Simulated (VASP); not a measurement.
# Band-edge properties of SbAs, part 2 of 3

Aim: the gap of SbAs, the masses at its band edges and their response to strain. The cell is generated by rule, not measured, and may not be a known phase.

VASP 6.6.1, plane waves and PAW; the level of theory is named at each step.

Still holding for the runs below: The k-mesh is coarse for a metal.

So far. Step 3 (Bands on a dense mesh): At -4.5 GPa the cell is away from the equilibrium volume of this level: left free, it would shrink.

The structure was built from a prototype and need not be the compound's stable phase.

### Step 4. Bands with spin-orbit coupling

This step: LDA, spin-orbit coupling; plane waves and PAW (As, Sb); invented cell (VASP 6.6.1).

Spin-orbit coupling can split and shift the band edges, more so for heavy elements, so the bands are solved again with spinors.

Contents of INCAR:

```
SYSTEM = SbAs
PREC = Accurate
ENCUT = 400
EDIFF = 1E-06
NELM = 100
ISMEAR = 0
SIGMA = 0.02
LREAL = .FALSE.
ALGO = Normal
GGA = CA
LNONCOLLINEAR = .TRUE.
MAGMOM = 0 0 0 0 0 0
NBANDS = 22
GGA_COMPAT = .FALSE.
LASPH = .TRUE.
LSORBIT = .TRUE.
LORBIT = 11
LWAVE = .FALSE.
LCHARG = .FALSE.
KPAR = 4
ISIF = 2
```

Contents of POSCAR:

```
SbAs
1.0
    3.5766800000      0.0000000000      0.0000000000
    0.0000000000      3.5766800000      0.0000000000
    0.0000000000      0.0000000000      3.5766800000
As Sb
1 1
Direct
    0.0000000000      0.0000000000      0.0000000000
    0.5000000000      0.5000000000      0.5000000000
```

Contents of KPOINTS:

```
Automatic mesh
0
Gamma
8 8 8
0 0 0
```

Contents of KPOINTS_OPT:

```
Line mode
16
Line-mode
Reciprocal
  0.00000000   0.00000000   0.00000000 GAMMA
  0.00000000   0.50000000   0.00000000 X

  0.00000000   0.50000000   0.00000000 X
  0.50000000   0.50000000   0.00000000 M

  0.50000000   0.50000000   0.00000000 M
  0.00000000   0.00000000   0.00000000 GAMMA

  0.00000000   0.00000000   0.00000000 GAMMA
  0.50000000   0.50000000   0.50000000 R

  0.50000000   0.50000000   0.50000000 R
  0.00000000   0.50000000   0.00000000 X

  0.50000000   0.50000000   0.00000000 M
  0.50000000   0.50000000   0.50000000 R
```

Potentials, in the order of the species: As and Sb (LDA family, release 64).

Launch:

```sh
> mpirun -np 4 vasp_ncl
```

Output:

```text
[... set-up lines as in an earlier step ...]
 entering main loop
       N       E                     dE             d eps       ncg     rms          rms(c)
DAV:   1     0.279642380977E+02    0.27964E+02   -0.30470E+03  1540   0.608E+02
DAV:   2    -0.760626597683E+01   -0.35571E+02   -0.34077E+02  2062   0.116E+02
DAV:   3    -0.974501057185E+01   -0.21387E+01   -0.20878E+01  1830   0.281E+01
DAV:   4    -0.976312366310E+01   -0.18113E-01   -0.18100E-01  1872   0.306E+00
DAV:   5    -0.976328234072E+01   -0.15868E-03   -0.15867E-03  1822   0.319E-01    0.296E+00
DAV:   6    -0.970691604239E+01    0.56366E-01   -0.89798E-02  1726   0.157E+00    0.178E+00
DAV:   7    -0.970427038820E+01    0.26457E-02   -0.16022E-02  1870   0.665E-01    0.805E-01
DAV:   8    -0.970317159122E+01    0.10988E-02   -0.73081E-04  1720   0.161E-01    0.378E-01
DAV:   9    -0.970300849288E+01    0.16310E-03   -0.22131E-04  1830   0.822E-02    0.396E-02
DAV:  10    -0.970299719712E+01    0.11296E-04   -0.25423E-05  1758   0.298E-02    0.192E-02
DAV:  11    -0.970299671974E+01    0.47738E-06   -0.38429E-06  1696   0.132E-02
   1 F= -.97029967E+01 E0= -.97027531E+01  d E =-.487232E-03  mag=    -0.0000     0.0000     0.0000
 Start KPOINTS_OPT (optional k-point list driver)
k-point batch [1-35\96]
       N       E                     dE             ncg
DAV:   1     0.216039396008E+04   -0.45154E+04     1540
DAV:   2     0.879084596650E+03   -0.12813E+04     2158
DAV:   3     0.802958758970E+03   -0.76126E+02     1828
DAV:   4     0.802419181397E+03   -0.53958E+00     1840
DAV:   5     0.802414366374E+03   -0.48150E-02     1812
DAV:   6     0.802414284671E+03   -0.81703E-04     1862
DAV:   7     0.802414282917E+03   -0.17535E-05     1718
DAV:   8     0.802414282857E+03   -0.60307E-07     1282
[...]
k-point batch [71-96\96]
       N       E                     dE             ncg
DAV:   1     0.472109125481E+04   -0.67755E+04     1144
DAV:   2     0.385501200486E+04   -0.86608E+03     1556
DAV:   3     0.380140359659E+04   -0.53608E+02     1354
DAV:   4     0.380100471328E+04   -0.39888E+00     1392
DAV:   5     0.380100079426E+04   -0.39190E-02     1326
DAV:   6     0.380100072070E+04   -0.73558E-04     1350
DAV:   7     0.380100071897E+04   -0.17263E-05     1230
DAV:   8     0.380100071893E+04   -0.43472E-07      918
```

Run time: 17 s. Hardware: 4 MPI ranks of Intel Xeon Platinum 8488C (Sapphire Rapids), shared host; peak memory 0.8 GiB.

Parts of OUTCAR (step 4):

```text
The static configuration has the point symmetry O_h .

 Found     35 irreducible k-points:

   k-points           NKPTS =     35   k-points in BZ     NKDIM =     35   number of bands    NBANDS=     22

   NELECT =      10.0000    total number of electrons

 E-fermi :   7.4362

 k-point     1 :       0.0000    0.0000    0.0000
  band No.  band energies     occupation
    ...
      6       5.1666      1.00000
      7       5.6548      1.00000
      8       5.6548      1.00000
      9       5.6548      1.00000
     10       5.6548      1.00000
     11      11.0008      0.00000
     12      11.0008      0.00000
     13      11.0008      0.00000
     14      11.0008      0.00000
     15      12.5753      0.00000
    ...

 k-point     2 :       0.1250    0.0000    0.0000
  band No.  band energies     occupation
    ...
      6       5.2282      1.00000
      7       5.6724      1.00000
      8       5.6724      1.00000
      9       5.8380      1.00000
     10       5.8380      1.00000
     11      11.1624      0.00000
     12      11.1624      0.00000
     13      11.7871      0.00000
     14      11.7871      0.00000
     15      12.2038      0.00000
    ...

  Total       -1.0422489     -1.0422489     -1.0422489     -0.0000000     -0.0000000      0.0000000
  in kB      -36.4957044    -36.4957044    -36.4957044     -0.0000000     -0.0000000      0.0000000
  external PRESSURE =     -36.4957044 kB  Pullay stress =       0.0000000 kB

  FREE ENERGIE OF THE ION-ELECTRON SYSTEM (eV)
  ---------------------------------------------------
  free  energy   TOTEN  =        -9.7029967197 eV

  energy  without entropy=       -9.7025094878  energy(sigma->0) =       -9.70275310

 Spin-Orbit-Coupling matrix elements
 Ion:    1  E_soc:     -0.0309246
 Ion:    2  E_soc:     -0.1396514

 total charge
# of ion       s       p       d       tot
------------------------------------------
    1        1.333   1.287   0.035   2.656
    2        1.273   1.016   0.050   2.340
--------------------------------------------------
tot          2.607   2.304   0.085   4.996

 magnetization (x)
# of ion       s       p       d       tot
------------------------------------------
    1        0.000  -0.000  -0.000  -0.000
    2        0.000   0.000   0.000   0.000
--------------------------------------------------
tot          0.000  -0.000  -0.000   0.000

 magnetization (y)
# of ion       s       p       d       tot
------------------------------------------
    1        0.000  -0.000  -0.000  -0.000
    2        0.000   0.000  -0.000   0.000
--------------------------------------------------
tot          0.000  -0.000  -0.000   0.000

 magnetization (z)
# of ion       s       p       d       tot
------------------------------------------
    1        0.000  -0.000   0.000  -0.000
    2       -0.000   0.000   0.000  -0.000
--------------------------------------------------
tot         -0.000  -0.000   0.000  -0.000

[... 8 parts as in an earlier step ...]

[... 5 further parts left out ...]
```

LASPH is switched on together with spin-orbit coupling, so the change from the scalar run holds both.

Numbers from this step:

| Quantity | Value |
| --- | --- |
| bands | 22 |
| irreducible k points | 35 |
| free energy (TOTEN) | -9.703 eV |
| energy at zero smearing | -9.703 eV |
| Fermi energy | 7.436 eV |
| pressure | -3.650 GPa |

The spin moment in the PAW sphere vanishes on all atoms.

On-site spin-orbit energy by atom:

| atom | on-site spin-orbit energy (eV) |
| --- | --- |
| As1 | -0.031 |
| Sb2 | -0.140 |

Electronic bands along the path, in eV, zero at the Fermi level; # counts the bands kept:

| point | #5 | #6 | #7 | #8 | #11 | #12 | #13 | #14 |
| --- | --- | --- | --- | --- | --- | --- | --- | --- |
| Γ | -1.78 | -1.78 | -1.78 | -1.78 | 3.56 | 3.56 | 5.14 | 5.14 |
| 0.47 of the way | -1.40 | -1.40 | -1.15 | -1.15 | 4.06 | 4.06 | 4.13 | 4.13 |
| X | 0.22 | 0.22 | 0.51 | 0.51 | 1.22 | 1.22 | 1.72 | 1.72 |
| 0.53 of the way | -3.49 | -3.49 | 0.80 | 0.80 | 2.79 | 2.79 | 3.31 | 3.31 |
| M | -5.73 | -5.73 | 1.17 | 1.17 | 4.08 | 4.08 | 4.16 | 4.16 |
| 0.47 of the way | -0.77 | -0.77 | -0.40 | -0.40 | 3.28 | 3.28 | 4.79 | 4.79 |
| Γ | -1.78 | -1.78 | -1.78 | -1.78 | 3.56 | 3.56 | 5.14 | 5.14 |
| 0.53 of the way | -3.59 | -3.59 | -1.47 | -1.47 | 1.74 | 1.74 | 3.72 | 3.72 |
| R | -2.97 | -2.97 | -2.76 | -2.76 | -2.50 | -2.50 | -2.50 | -2.50 |
| 0.47 of the way | -3.40 | -3.40 | -1.78 | -1.78 | 2.41 | 2.41 | 2.94 | 2.94 |
| X | 0.22 | 0.22 | 0.51 | 0.51 | 1.22 | 1.22 | 1.72 | 1.72 |
| jump to M | -5.73 | -5.73 | 1.17 | 1.17 | 4.08 | 4.08 | 4.16 | 4.16 |
| 0.47 of the way | -5.06 | -5.06 | -1.02 | -1.02 | 1.03 | 1.03 | 1.13 | 1.13 |
| R | -2.97 | -2.97 | -2.76 | -2.76 | -2.50 | -2.50 | -2.50 | -2.50 |

Of the projections kept (As, Sb), the largest for each band there; the rest of the weight can lie on other orbitals:

| point | #5 | #6 | #7 | #8 | #11 | #12 | #13 | #14 |
| --- | --- | --- | --- | --- | --- | --- | --- | --- |
| Γ | As 0.59 | As 0.59 | As 0.59 | As 0.59 | Sb 0.65 | Sb 0.65 | Sb 0.52 | Sb 0.52 |
| X | As 0.83 | As 0.83 | As 0.69 | As 0.69 | Sb 0.94 | Sb 0.94 | Sb 0.94 | Sb 0.94 |
| M | As 0.52 | As 0.52 | As 1.00 | As 1.00 | As 0.50 | As 0.50 | As 0.53 | As 0.53 |
| Γ | As 0.59 | As 0.59 | As 0.59 | As 0.59 | Sb 0.65 | Sb 0.65 | Sb 0.52 | Sb 0.52 |
| R | As 0.94 | As 0.94 | As 0.92 | As 0.92 | Sb 0.94 | Sb 0.94 | Sb 0.94 | Sb 0.94 |
| X | As 0.83 | As 0.83 | As 0.69 | As 0.69 | Sb 0.94 | Sb 0.94 | Sb 0.94 | Sb 0.94 |

### Step 5. Orbitals for bands with HSE06

This step: PBE; plane waves and PAW (As, Sb); invented cell (VASP 6.6.1).

The hybrid starts from PBE orbitals, which saves many expensive cycles.

Contents of INCAR:

```
SYSTEM = SbAs
PREC = Accurate
ENCUT = 400
EDIFF = 1E-05
NELM = 100
ISMEAR = 0
SIGMA = 0.02
LREAL = .FALSE.
ALGO = Normal
GGA = PE
NBANDS = 11
LORBIT = 11
LWAVE = .TRUE.
LCHARG = .FALSE.
KPAR = 4
```

POSCAR is that of step 4.

Contents of KPOINTS:

```
Automatic mesh
0
Gamma
4 4 4
0 0 0
```

Launch:

```sh
> mpirun -np 4 vasp_std
```

Output:

```text
[banner, memory and clock lines left out]
running    4 mpi-ranks, on    1 nodes
 distrk:  each k-point on    1 cores,    4 groups
 distr:  one band on    1 cores,    1 groups

 POSCAR found type information on POSCAR AsSb
 POSCAR found :  2 types and       2 ions
|                                                                             |
|               ----> ADVICE to this user running VASP <----                  |
|                                                                             |
|     You enforced a specific xc type in the INCAR file but a different       |
|     [... a line on the potential file left out ...]
|     I HOPE YOU KNOW WHAT YOU ARE DOING!                                     |
|                                                                             |

 LDA part: xc-table for (Slater+PW92), standard interpolation
 POSCAR, INCAR and KPOINTS ok, starting setup
 FFT: planning ... GRIDC
 FFT: planning ... GRID_SOFT
 FFT: planning ... GRID
 WAVECAR not read
 entering main loop
       N       E                     dE             d eps       ncg     rms          rms(c)
DAV:   1     0.216109091421E+02    0.21611E+02   -0.34916E+03   220   0.613E+02
DAV:   2    -0.696219803954E+01   -0.28573E+02   -0.27510E+02   305   0.102E+02
DAV:   3    -0.820694175383E+01   -0.12447E+01   -0.12389E+01   272   0.198E+01
DAV:   4    -0.821586179491E+01   -0.89200E-02   -0.89185E-02   256   0.185E+00
DAV:   5    -0.821591881585E+01   -0.57021E-04   -0.57019E-04   256   0.181E-01    0.288E+00
DAV:   6    -0.820098651096E+01    0.14932E-01   -0.43636E-02   241   0.733E-01    0.170E+00
DAV:   7    -0.819848153002E+01    0.25050E-02   -0.12527E-02   241   0.543E-01    0.284E-01
DAV:   8    -0.819839303289E+01    0.88497E-04   -0.10408E-03   244   0.162E-01    0.524E-02
DAV:   9    -0.819842775809E+01   -0.34725E-04   -0.10943E-04   247   0.680E-02    0.369E-02
DAV:  10    -0.819842540354E+01    0.23546E-05   -0.23705E-06   152   0.947E-03
   1 F= -.81984254E+01 E0= -.81984254E+01  d E =-.293284E-25
 writing wavefunctions
```

The job ended after 4.4 s (4 MPI ranks; peak memory 0.48 GiB; 3.6 s of CPU time).

Parts of OUTCAR (step 5):

```text
   k-points           NKPTS =     10   k-points in BZ     NKDIM =     10   number of bands    NBANDS=     11

   NELECT =      10.0000    total number of electrons

 E-fermi :   7.6414

 k-point     1 :       0.0000    0.0000    0.0000
  band No.  band energies     occupation
      1      -6.0159      2.00000
      2       1.6712      2.00000
      3       5.7650      2.00000
      4       5.7650      2.00000
      5       5.7650      2.00000
      6      11.2256      0.00000
      7      11.2256      0.00000
      8      13.6055      0.00000
      9      13.6055      0.00000
     10      13.6055      0.00000
    ...

  Total        0.3481576      0.3481576      0.3481576     -0.0000000     -0.0000000     -0.0000000
  in kB       12.1911941     12.1911941     12.1911941     -0.0000000     -0.0000000     -0.0000000
  external PRESSURE =      12.1911941 kB  Pullay stress =       0.0000000 kB

  FREE ENERGIE OF THE ION-ELECTRON SYSTEM (eV)
  ---------------------------------------------------
  free  energy   TOTEN  =        -8.1984254035 eV

  energy  without entropy=       -8.1984254035  energy(sigma->0) =       -8.19842540

[... 7 parts as in an earlier step ...]

[... 10 further parts left out ...]
```

The PAW data sets were made with LDA, a small mismatch for this functional.

This step gave:

```yaml
electronic_steps: 10
bands: 11
irreducible_k_points: 10
free_energy_toten: -8.198 eV
fermi_energy: 7.641 eV
pressure: 1.219 GPa
```

(Part 2 of 3 ends here.)

[Lines on the potential files, build, host, timing and source positions are cut from VASP's logs without a mark.]

[Logs are printed without paths, hosts, clocks, repeated set-up lines and the standing remarks that a program may print on its own settings, such as how far it seeks lower states.]

[Hosts, paths, dates, database ids (printed as entryN), source tags and the programs' standing remarks are cut or masked in the printed files.]

[In band tables of VASP the shares of atoms and orbitals are scaled to a sum of 1 inside the atoms' spheres.]
